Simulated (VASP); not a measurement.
AgCl (rock salt), at 0.96 of the tabulated volume:

```
CELL_PARAMETERS angstrom
      0.00000     2.73750     2.73750
      2.73750     0.00000     2.73750
      2.73750     2.73750     0.00000
ATOMIC_POSITIONS crystal
  Ag 0.00000 0.00000 0.00000
  Cl 0.50000 0.50000 0.50000
```

The lowest empty band near Γ, direction [111], from PBE with spin-orbit coupling in VASP (PAW); its two spin partners are averaged. The gap over the points computed is 0.86 eV, and the next band on that side lies 9.91 eV away at the edge.

Numerical set-up: 400 eV cut-off, 9×9×9 Γ-centred mesh, Gaussian smearing of 0.050 eV, potentials Ag Cl.

| distance from the edge in k (1/Å) | distance in energy (meV) |
|---|---|
| 0.018 | 4.6 |
| 0.025 | 8.9 |
| 0.035 | 17.5 |
| 0.050 | 35.5 |
| 0.070 | 69.1 |

Fit a parabola, E = ħ²k²/2m* (ħ²/2m0 = 3.810 eV Å²), and predict the row at 0.095 1/Å.

The parabola gives an electron mass of m* = 0.270 m0, and so 127.5 meV. The run gave 125.4 meV, -2.1 meV from the fit: the band rises a little more slowly than a parabola away from the edge.

Left out are points under 3 meV from the edge, since the levels carry 0.1 meV, and points farther than half the way to the next band.

The compound is AgCl in the rock salt structure. The cell was not relaxed at this level.
